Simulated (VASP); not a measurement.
Method: rev-vdW-DF2, VASP's PBE PAW potentials (set 64) (plane waves; VASP 6.6.1).

The input files of a VASP run:

POSCAR:
```
HfS2
1.0
  1.8070977118  -3.1299848382   0.0000000000
  1.8070977118   3.1299848382   0.0000000000
  0.0000000000   0.0000000000   5.8304252685
Hf S
1 2
Cartesian
  0.0000000000   0.0000000000   0.0000000000
  1.8070977118   1.0433303661   1.4533043139
  1.8070977118  -1.0433303661   4.3771209546
```

**INCAR**
```
ENCUT=520   ! plane-wave cut-off (eV)
GGA=MK
NELM=100   ! most electronic steps
AGGAC=0.0
PREC=Accurate
ALGO=Normal   ! blocked Davidson
PARAM2=0.7114
EDIFF=1E-7   ! SCF stop (eV)
LASPH=.TRUE.
LORBIT=11   ! lm-projected
LCHARG=.FALSE.
LREAL=.FALSE.
ICHARG=11   ! fixed density
ISMEAR=0   ! Gaussian
SIGMA=0.05   ! width (eV)
LMAXMIX=6   ! l cut-off of mixed one-centre charges
LUSE_VDW=.TRUE.
LWAVE=.FALSE.
ZAB_VDW=-1.8867
SYSTEM=HfS2
PARAM1=0.1234568
```

**KPOINTS**
```
k-points along high-symmetry lines
10
Line-mode
Reciprocal
  0.000000   0.000000   0.000000 ! GAMMA
  0.500000   0.000000   0.000000 ! M

  0.500000   0.000000   0.000000 ! M
  0.333333   0.333333   0.000000 ! K

  0.333333   0.333333   0.000000 ! K
  0.000000   0.000000   0.000000 ! GAMMA

  0.000000   0.000000   0.000000 ! GAMMA
  0.000000   0.000000   0.500000 ! A

  0.000000   0.000000   0.500000 ! A
  0.500000   0.000000   0.500000 ! L

  0.500000   0.000000   0.500000 ! L
  0.333333   0.333333   0.500000 ! H

  0.333333   0.333333   0.500000 ! H
  0.000000   0.000000   0.500000 ! A

  0.500000   0.000000   0.500000 ! L
  0.500000   0.000000   0.000000 ! M

  0.333333   0.333333   0.500000 ! H
  0.333333   0.333333   0.000000 ! K
```

POTCAR, in this order: Hf_pv S (PBE.64 set). Program: vasp_std. Read from the step before: CHGCAR.

Problem. What will the output report for the number of k-points (NKPTS, repeated endpoints included), largest plane-wave count, number of space-group operations, FFT grid (NGX, NGY, NGZ)?

Solution. 
| Property | Result |
|---|---|
| number of k-points (NKPTS, repeated endpoints included) | 90 |
| largest plane-wave count | 1822 |
| number of space-group operations | 12 |
| FFT grid (NGX, NGY, NGZ) | 28 × 28 × 48 |

The compound is HfS2 in the 1T layered structure. It was relaxed first.
